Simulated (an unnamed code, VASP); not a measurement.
**Cu36H (H/Cu(100)) in two plane-wave programs**

Wanted: the spread between two codes on one cell, functional and k mesh. Of the first pair: The structure shown is the start of the unnamed-code relaxation below; VASP solves that cell, so the two are compared at the walk's first step.

Method: plane waves, with VASP 6.6.1 beside it; PBE, in the unnamed code.

**1. The starting structure**

The cell holds 37 atoms: 36 Cu and 1 H. Its edges and angles: a = 7.658 Å, b = 7.658 Å, c = 24.016 Å, α = 90.0°, β = 90.0°, γ = 90.0°. Vacuum lies along c.

**2. The unnamed code: relaxation, PBE**

The unnamed code runs on its PAW soft_1 files.

The two programs are compared at the cell with which this relaxation starts, whose forces are those of its first step.

File input.yaml:

```yaml
crystal:
  lattice:
    - [7.6579664403, 0.0, 0.0]
    - [0.0, 7.6579664403, 0.0]
    - [0.0, 0.0, 24.0156622975]
  atoms:
    - { symbol: Cu, position: [0.1666666667, 0.1666666667, 0.3747554362] }
    - { symbol: Cu, position: [0.0, 0.0, 0.4499147209] }
    - { symbol: Cu, position: [0.1666666667, 0.1666666667, 0.5263382666] }
    - { symbol: Cu, position: [0.0, 0.0, 0.6002608681] }
    - { symbol: Cu, position: [0.1666666667, 0.5, 0.3747554362] }
    - { symbol: Cu, position: [0.0, 0.3333333333, 0.4499147209] }
    - { symbol: Cu, position: [0.1666666667, 0.5, 0.5263382666] }
    - { symbol: Cu, position: [0.0, 0.3333333333, 0.6002608681] }
    - { symbol: Cu, position: [0.1666666667, 0.8333333333, 0.3747554362] }
    - { symbol: Cu, position: [0.0, 0.6666666667, 0.4499147209] }
    - { symbol: Cu, position: [0.1666666667, 0.8333333333, 0.5263382666] }
    - { symbol: Cu, position: [0.0, 0.6666666667, 0.6002608681] }
    - { symbol: Cu, position: [0.5, 0.1666666667, 0.3747554362] }
    - { symbol: Cu, position: [0.3333333333, 0.0, 0.4499147209] }
    - { symbol: Cu, position: [0.5, 0.1666666667, 0.5263382666] }
    - { symbol: Cu, position: [0.3333333333, 0.0, 0.6002608681] }
    - { symbol: Cu, position: [0.5, 0.5, 0.3747554362] }
    - { symbol: Cu, position: [0.3333333333, 0.3333333333, 0.4499147209] }
    - { symbol: Cu, position: [0.5, 0.5, 0.5263382666] }
    - { symbol: Cu, position: [0.3333333333, 0.3333333333, 0.6002608681] }
    - { symbol: Cu, position: [0.5, 0.8333333333, 0.3747554362] }
    - { symbol: Cu, position: [0.3333333333, 0.6666666667, 0.4499147209] }
    - { symbol: Cu, position: [0.5, 0.8333333333, 0.5263382666] }
    - { symbol: Cu, position: [0.3333333333, 0.6666666667, 0.6002608681] }
    - { symbol: Cu, position: [0.8333333333, 0.1666666667, 0.3747554362] }
    - { symbol: Cu, position: [0.6666666667, 0.0, 0.4499147209] }
    - { symbol: Cu, position: [0.8333333333, 0.1666666667, 0.5263382666] }
    - { symbol: Cu, position: [0.6666666667, 0.0, 0.6002608681] }
    - { symbol: Cu, position: [0.8333333333, 0.5, 0.3747554362] }
    - { symbol: Cu, position: [0.6666666667, 0.3333333333, 0.4499147209] }
    - { symbol: Cu, position: [0.8333333333, 0.5, 0.5263382666] }
    - { symbol: Cu, position: [0.6666666667, 0.3333333333, 0.6002608681] }
    - { symbol: Cu, position: [0.8333333333, 0.8333333333, 0.3747554362] }
    - { symbol: Cu, position: [0.6666666667, 0.6666666667, 0.4499147209] }
    - { symbol: Cu, position: [0.8333333333, 0.8333333333, 0.5263382666] }
    - { symbol: Cu, position: [0.6666666667, 0.6666666667, 0.6002608681] }
    - { symbol: H, position: [0.1666666667, 0.1666666667, 0.6252445638] }
kpoints:
  mp_grid: { grid: [4, 4, 1] }
hamiltonian:
  xc: pbe
  pseudopotentials: { kind: paw, paw: { folder: soft_1 } }
scf:
  occupations: { method: fermi_dirac, width: 0.1 }
  convergence: { dr2_threshold: 1.0e-08 }
efield:
  axis: 3
  dipole_correction: true
  ramp_position: 0.97
  ramp_width: 0.06
relax:
  f_tol: 0.02
  max_steps: 60
  constraints:
    - { sites: [0, 1, 4, 5, 8, 9, 12, 13, 16, 17, 20, 21, 24, 25, 28, 29, 32, 33] }
output:
  write_potential: true
  write_density: true
  volumetric_format: npy
```

On the command line:

```sh
dft run input.yaml --threads 4 --pin off --max-ram 16384MiB --backend cpu --events-out ev --progress --plain --runs-dir out
```

Numbers of over 12 decimals in the logs are rounded to 6 here.

Log:

```text
Engine: dft, aarch64-unknown-linux-gnu
Pseudopotentials: kind: paw
Pseudopotential: Cu, paw, valence charge 19, recommended cutoff 420 eV (normal), soft_1/Cu.paw
Pseudopotential: H, paw, valence charge 1, recommended cutoff 420 eV (normal), soft_1/H.paw
Functional definition: PBE
  parameter kappa = 0.804
  parameter beta = 0.066725
  exchange = pbe_x(kappa = kappa, mu = beta*pi^2/3)
  correlation = pbe_c(beta = beta)
Crystal: 37 atoms, lattice volume = 1408.385 Å³
Basis set: ecut = 420 eV, 27525 PW (Γ), exchange–correlation on 108×108×324 points (8 copies of the dense FFT grid, shifted against one another)
Bands: 411, of which v1, the nominal top of the filled ones, is band 343 counted from 1 (342 counted from 0)
Symmetry: 8 space group operations
Space group: P4mm (ITA 99), of the structure as read, at distance tolerance 1.1e-4 Å
k-points: 6 of 16
Non-local potential: Cu, projectors of the file, l = 0: 3, l = 1: 2, l = 2: 3, l = 3: 1
Non-local potential: H, projectors of the file, l = 0: 2, l = 1: 1
PAW form: soft (Blöchl's): semilocal exchange-correlation on the pseudo side does not see the compensation charge
PAW one-centre angular grid: Cu, 590 points (default); XC on 64 Gauss nodes
PAW one-centre angular grid: H, 110 points (default); XC on 64 Gauss nodes
Initial density: superposition of atomic densities (neutral atoms: chi_scale 0, normalization atom)
Initial wavefunctions: pseudopotential atomic-orbital guess
Functional: x = pbe(κ = 0.804, μ = 0.219515), c = pbe(β = 0.066725)
SCF iter   1: F=—  HF=-238540.615210 eV  |F-HF|=—  |Δ(HF+E_count)|=         —  Δρ=1.36e-1  dr2=1.61e2  ethr=3.10e-3  p=0.000 e·Å  D=2.23e-7 V/Å  ΔV_dip=-0.00 eV  dr2_dipole=1.11e-3  V_vac-E_F(+/−)=4.38/4.38 eV  ⟨swp⟩=7.7  Hψ=10492  notcnv=0  defer=154
efield: sawtooth ramp at fractional position 0.9700 (set: `efield.ramp_position`, or a place that a band, a saddle search or an elastic batch's reference lends), width 0.0600; the density the first Hamiltonian is built on has a dipole p = 0.000 e·Å; the dipole correction subtracts the counter field D = 2.23e-7 V/Å, which shifts the + side's vacuum level by -0.00 eV against the − side's; the planar-averaged density in the ramp window peaks in size at 5.0e-5 e/Å³
preconditioner: auto → LDOS  [metal: Δε(μ)=0.099 eV  Ē_g=7.241 eV  σ=0.100 eV  W_gap=0.24  n_scr=330 (ndim 8)  ℏωp=19.7 eV  f_vac=0.645  D(μ)=16.35/eV (n_scr^D=74)  β→1.0]
SCF iter   2: F=—  HF=-238702.987907 eV  |F-HF|=—  |Δ(HF+E_count)|=    1.62e2  Δρ=2.71e-1  dr2=5.78e2  ethr=3.10e-3  p=-0.100 e·Å  D=-1.28e-2 V/Å  ΔV_dip=0.31 eV  dr2_dipole=9.27e-1  V_vac-E_F(+/−)=3.16/2.85 eV  ⟨swp⟩=3.8  Hψ=7608  notcnv=0  defer=254  recentre
SCF iter   3: F=—  HF=-238514.010797 eV  |F-HF|=—  |Δ(HF+E_count)|=    1.89e2  Δρ=3.67e-2  dr2=1.22e1  ethr=3.10e-3  p=-0.015 e·Å  D=-1.99e-3 V/Å  ΔV_dip=0.05 eV  dr2_dipole=6.82e-3  V_vac-E_F(+/−)=4.58/4.53 eV  ⟨swp⟩=4.0  Hψ=6962  notcnv=0  defer=274
SCF iter   4: F=—  HF=-238512.052375 eV  |F-HF|=—  |Δ(HF+E_count)|=    1.96e0  Δρ=1.45e-2  dr2=1.68e0  ethr=1.79e-3  p=-0.014 e·Å  D=-1.78e-3 V/Å  ΔV_dip=0.04 eV  dr2_dipole=2.89e-5  V_vac-E_F(+/−)=4.53/4.49 eV  ⟨swp⟩=2.2  Hψ=4109  notcnv=0  defer=271
SCF iter   5: F=—  HF=-238511.745656 eV  |F-HF|=—  |Δ(HF+E_count)|=   3.07e-1  Δρ=3.53e-3  dr2=9.74e-2  ethr=2.45e-4  p=-0.005 e·Å  D=-6.81e-4 V/Å  ΔV_dip=0.02 eV  dr2_dipole=3.76e-4  V_vac-E_F(+/−)=4.60/4.58 eV  ⟨swp⟩=2.0  Hψ=4163  notcnv=0  defer=277
SCF iter   6: F=—  HF=-238511.790369 eV  |F-HF|=—  |Δ(HF+E_count)|=   4.47e-2  Δρ=1.18e-3  dr2=1.47e-2  ethr=1.42e-5  p=-0.002 e·Å  D=-2.14e-4 V/Å  ΔV_dip=0.01 eV  dr2_dipole=5.68e-7  V_vac-E_F(+/−)=4.59/4.58 eV  ⟨swp⟩=2.0  Hψ=3449  notcnv=0  defer=277
SCF iter   7: F=—  HF=-238511.795589 eV  |F-HF|=—  |Δ(HF+E_count)|=   5.22e-3  Δρ=6.85e-4  dr2=3.99e-3  ethr=2.14e-6  p=0.000 e·Å  D=4.17e-5 V/Å  ΔV_dip=-0.00 eV  dr2_dipole=1.86e-6  V_vac-E_F(+/−)=4.59/4.59 eV  ⟨swp⟩=2.0  Hψ=3401  notcnv=0  defer=277
SCF iter   8: F=—  HF=-238511.795534 eV  |F-HF|=—  |Δ(HF+E_count)|=   5.53e-5  Δρ=1.42e-4  dr2=2.10e-4  ethr=5.83e-7  p=0.001 e·Å  D=1.04e-4 V/Å  ΔV_dip=-0.00 eV  dr2_dipole=7.97e-6  V_vac-E_F(+/−)=4.59/4.59 eV  ⟨swp⟩=2.2  Hψ=3414  notcnv=0  defer=277
SCF iter   9: F=—  HF=-238511.795685 eV  |F-HF|=—  |Δ(HF+E_count)|=   1.51e-4  Δρ=1.26e-4  dr2=1.31e-4  ethr=3.06e-8  p=0.001 e·Å  D=8.53e-5 V/Å  ΔV_dip=-0.00 eV  dr2_dipole=1.42e-7  V_vac-E_F(+/−)=4.58/4.59 eV  ⟨swp⟩=3.0  Hψ=4963  notcnv=0  defer=277
SCF iter  10: F=—  HF=-238511.795702 eV  |F-HF|=—  |Δ(HF+E_count)|=   1.68e-5  Δρ=3.83e-5  dr2=1.34e-5  ethr=1.91e-8  p=0.000 e·Å  D=5.25e-5 V/Å  ΔV_dip=-0.00 eV  dr2_dipole=4.16e-7  V_vac-E_F(+/−)=4.58/4.58 eV  ⟨swp⟩=2.0  Hψ=3842  notcnv=0  defer=277
[...]
k-point 5: bands = [... 339 lower, 2.0525, 2.0611, 2.0611, 2.0619, 2.0716, 2.1779, 2.7575, 2.7575, ... 64 higher]
--- Relaxed structure (4 steps of the walk, 4 accepted, 0 SCFs on fresh bases) ---
  F+E_penalty+E_count = -238511.82873074 eV   max|allowed force component| = 8.931e-3 eV/Å
  atoms:
    - { symbol: Cu, position: [0.166667, 0.166667, 0.3747554362] }
    - { symbol: Cu, position: [1.6666659794015232e-11, 1.6666659794015232e-11, 0.449915] }
    - { symbol: Cu, position: [0.166667, 0.166667, 0.523837] }
    - { symbol: Cu, position: [0.00177697, 0.00177697, 0.601734] }
    - { symbol: Cu, position: [0.166667, 0.500000, 0.3747554362] }
    - { symbol: Cu, position: [1.6666659794015232e-11, 0.333333, 0.449915] }
    - { symbol: Cu, position: [0.166667, 0.499872, 0.526139] }
    - { symbol: Cu, position: [0.00177697, 0.331556, 0.601734] }
    - { symbol: Cu, position: [0.166667, 0.833333, 0.3747554362] }
    - { symbol: Cu, position: [1.6666659794015232e-11, 0.666667, 0.449915] }
    - { symbol: Cu, position: [0.166667, 0.833462, 0.526139] }
    - { symbol: Cu, position: [0.000392616, 0.666667, 0.599990] }
    - { symbol: Cu, position: [0.500000, 0.166667, 0.3747554362] }
    - { symbol: Cu, position: [0.333333, 1.6666659794015232e-11, 0.449915] }
    - { symbol: Cu, position: [0.499872, 0.166667, 0.526139] }
    - { symbol: Cu, position: [0.331556, 0.00177697, 0.601734] }
    - { symbol: Cu, position: [0.500000, 0.500000, 0.3747554362] }
    - { symbol: Cu, position: [0.333333, 0.333333, 0.449915] }
    - { symbol: Cu, position: [0.498612, 0.498612, 0.526958] }
    - { symbol: Cu, position: [0.331556, 0.331556, 0.601734] }
    - { symbol: Cu, position: [0.500000, 0.833333, 0.3747554362] }
    - { symbol: Cu, position: [0.333333, 0.666667, 0.449915] }
    - { symbol: Cu, position: [0.498612, 0.834721, 0.526958] }
    - { symbol: Cu, position: [0.332941, 0.666667, 0.599990] }
[...]
- { symbol: Cu, position: [0.833333, 0.500000, 0.3747554362] }
    - { symbol: Cu, position: [0.666667, 0.333333, 0.449915] }
    - { symbol: Cu, position: [0.834721, 0.498612, 0.526958] }
    - { symbol: Cu, position: [0.666667, 0.332941, 0.599990] }
    - { symbol: Cu, position: [0.833333, 0.833333, 0.3747554362] }
    - { symbol: Cu, position: [0.666667, 0.666667, 0.449915] }
    - { symbol: Cu, position: [0.834721, 0.834721, 0.526958] }
    - { symbol: Cu, position: [0.666667, 0.666667, 0.600314] }
    - { symbol: H, position: [0.166667, 0.166667, 0.626667] }
```

Run time: 13 min. Hardware: 4 threads of Arm Neoverse V1, shared host; peak memory 10 GiB.

In the SCF lines HF is the Harris–Foulkes energy and dr2 the Hartree energy of the density residual, in eV; the loop may stop once dr2 is under the threshold and the program's other checks hold. Hψ counts applications of the Hamiltonian.

**3. VASP: single point, PBE, start cell, pair 1**

The same cell, functional, mesh and smearing now go to VASP, with its own data sets.

Lines of VASP's logs that name or quote its potential files are left out.

File INCAR:

```
SYSTEM = Cu36H
PREC = Accurate
ENCUT = 520
EDIFF = 1E-06
NELM = 120
ISMEAR = -1
SIGMA = 0.1
LREAL = Auto
ALGO = Normal
GGA = PE
NBANDS = 232
LASPH = .TRUE.
LORBIT = 11
LWAVE = .FALSE.
LCHARG = .FALSE.
ISIF = 2
LDIPOL = .TRUE.
IDIPOL = 3
DIPOL = 0.5 0.5 0.492
LVHAR = .TRUE.
GGA_COMPAT = .FALSE.
NELMDL = -8
KPAR = 4
```

File POSCAR:

```
Cu36H
1.0
    7.6579664403      0.0000000000      0.0000000000
    0.0000000000      7.6579664403      0.0000000000
    0.0000000000      0.0000000000     24.0156622975
Cu H
36 1
Direct
    0.1666667006      0.1666667006      0.3747554362
    0.0000000653      0.0000000653      0.4499147209
    0.1666667006      0.1666667006      0.5263382639
    0.0000000653      0.0000000653      0.6002608557
    0.1666667006      0.5000000000      0.3747554362
    0.0000000653      0.3333333359      0.4499147209
    0.1666667006      0.5000000000      0.5263382639
    0.0000000653      0.3333333359      0.6002608557
    0.1666667006      0.8333334012      0.3747554362
    0.0000000653      0.6666667006      0.4499147209
    0.1666667006      0.8333334012      0.5263382639
    0.0000000653      0.6666667006      0.6002608557
    0.5000000000      0.1666667006      0.3747554362
    0.3333333359      0.0000000653      0.4499147209
    0.5000000000      0.1666667006      0.5263382639
    0.3333333359      0.0000000653      0.6002608557
    0.5000000000      0.5000000000      0.3747554362
    0.3333333359      0.3333333359      0.4499147209
    0.5000000000      0.5000000000      0.5263382639
    0.3333333359      0.3333333359      0.6002608557
    0.5000000000      0.8333334012      0.3747554362
    0.3333333359      0.6666667006      0.4499147209
    0.5000000000      0.8333334012      0.5263382639
    0.3333333359      0.6666667006      0.6002608557
    0.8333334012      0.1666667006      0.3747554362
    0.6666667006      0.0000000653      0.4499147209
    0.8333334012      0.1666667006      0.5263382639
    0.6666667006      0.0000000653      0.6002608557
    0.8333334012      0.5000000000      0.3747554362
    0.6666667006      0.3333333359      0.4499147209
    0.8333334012      0.5000000000      0.5263382639
    0.6666667006      0.3333333359      0.6002608557
    0.8333334012      0.8333334012      0.3747554362
    0.6666667006      0.6666667006      0.4499147209
    0.8333334012      0.8333334012      0.5263382639
    0.6666667006      0.6666667006      0.6002608557
    0.1666667006      0.1666667006      0.6252445514
```

File KPOINTS:

```
Automatic mesh
0
Gamma
4 4 1
0 0 0
```

Potentials, in the order of the species: Cu and H (PBE family, release 64).

On the command line:

```sh
mpirun -np 4 vasp_std
```

Log:

```text
[banner, memory and clock lines left out]
running    4 mpi-ranks, on    1 nodes
[...]
LDA part: xc-table for (Slater+PW92), standard interpolation
 POSCAR, INCAR and KPOINTS ok, starting setup
[...]
entering main loop
       N       E                     dE             d eps       ncg     rms          rms(c)
DAV:   1     0.368429786710E+04    0.36843E+04   -0.16544E+05  2784   0.199E+03
DAV:   2     0.324699584750E+03   -0.33596E+04   -0.32611E+04  2784   0.449E+02
DAV:   3    -0.125697527473E+03   -0.45040E+03   -0.42042E+03  2856   0.218E+02
DAV:   4    -0.154661758826E+03   -0.28964E+02   -0.27739E+02  3096   0.715E+01
[...]
DAV:  36    -0.127211123764E+03   -0.26079E-05   -0.84570E-08  1696   0.179E-03    0.280E-04
DAV:  37    -0.127211126348E+03   -0.25838E-05   -0.57068E-08  1672   0.158E-03    0.200E-04
DAV:  38    -0.127211126936E+03   -0.58761E-06   -0.21253E-08  1688   0.790E-04
   1 F= -.12721113E+03 E0= -.12700907E+03  d E =-.404115E+00
```

Hardware: 4 MPI ranks of AMD EPYC 7R43 (Zen 3), shared host.

Parts of OUTCAR (step 3):

```text
  Total       -8.0268808     -8.0268808     -0.0373076      0.0000000     -0.0000000      0.0000000
  in kB       -9.1313694     -9.1313694     -0.0424411      0.0000000     -0.0000000      0.0000000
  external PRESSURE =      -6.1017266 kB  Pullay stress =       0.0000000 kB

 POSITION                                       TOTAL-FORCE (eV/Angst)
 -----------------------------------------------------------------------------------
      1.27633      1.27633      9.00000         0.000000      0.000000      0.076401
      0.00000      0.00000     10.80500        -0.003909     -0.003909     -0.070570
      1.27633      1.27633     12.64036         0.000000      0.000000     -0.415598
      0.00000      0.00000     14.41566         0.041545      0.041545      0.200534
      1.27633      3.82898      9.00000         0.000000      0.002652      0.089305
      0.00000      2.55266     10.80500        -0.003909      0.003909     -0.070570
      1.27633      3.82898     12.64036         0.000000      0.056117     -0.089537
      0.00000      2.55266     14.41566         0.041545     -0.041545      0.200534
      1.27633      6.38164      9.00000         0.000000     -0.002652      0.089305
      0.00000      5.10531     10.80500        -0.005855     -0.000000     -0.134135
      1.27633      6.38164     12.64036         0.000000     -0.056117     -0.089537
      0.00000      5.10531     14.41566        -0.011041      0.000000     -0.019370
      3.82898      1.27633      9.00000         0.002652     -0.000000      0.089305
      2.55266      0.00000     10.80500         0.003909     -0.003909     -0.070570
[...]
-----------------------------------------------------------------------------------
    total drift:                               -0.000000     -0.000000      0.006753

  FREE ENERGIE OF THE ION-ELECTRON SYSTEM (eV)
  ---------------------------------------------------
  free  energy   TOTEN  =      -127.2111269357 eV

  energy  without entropy=     -126.8070123714  energy(sigma->0) =     -127.00906965

[... 3 further parts left out ...]
[key lines of the parts left out:]
E-fermi :  -0.8346
```

**4. Comparison**

Known differences besides the potentials themselves: the data sets hold 685 valence electrons in the unnamed code (on its PAW soft_1 files) and 397 in VASP; the cutoff is 420 eV in the unnamed code and 520 eV in VASP (PREC = Accurate, projectors in real space). Total energies have different zeros and are not compared.

Forces on 10 of the 37 atoms, those with the largest forces and the largest differences (eV/Å; atoms numbered as in POSCAR):

```csv
atom,"unnamed code x, y, z","VASP x, y, z"
Cu3,"0.000, 0.000, -0.416","0.000, 0.000, -0.416"
Cu4,"0.046, 0.046, 0.175","0.042, 0.042, 0.201"
Cu5,"0.000, 0.003, 0.119","0.000, 0.003, 0.089"
Cu8,"0.046, -0.046, 0.175","0.042, -0.042, 0.201"
Cu10,"-0.005, 0.000, -0.137","-0.006, 0.000, -0.134"
Cu13,"0.003, 0.000, 0.119","0.003, 0.000, 0.089"
Cu16,"-0.046, 0.046, 0.175","-0.042, 0.042, 0.201"
Cu20,"-0.046, -0.046, 0.175","-0.042, -0.042, 0.201"
Cu22,"0.005, 0.000, -0.137","0.006, 0.000, -0.134"
Cu36,"0.000, 0.000, 0.021","0.000, 0.000, 0.051"
```

The forces differ by 12 meV/Å r.m.s., which is 16.0 % of the r.m.s. force of 0.073 eV/Å (both taken over all components). Where the cell holds vacuum, a pressure given here is an average over it and none of the material.

**5. The unnamed code: relaxation, PBE**

This run makes the geometry at which the two programs are then compared.

The structure compared here is the end of the unnamed-code relaxation.

This is the run of step 2 again, met here at its other cell.

[end of part 1 of 2]

[Lines on the potential files, build, host, timing and source positions are cut from VASP's logs without a mark.]

[Logs are printed without paths, hosts, clocks, repeated set-up lines and the standing remarks that a program may print on its own settings, such as how far it seeks lower states.]

[Hosts, paths, dates, database ids (printed as entryN), source tags and the programs' standing remarks are cut or masked in the printed files.]

[VASP runs that did not converge can be left out without a line of their own.]
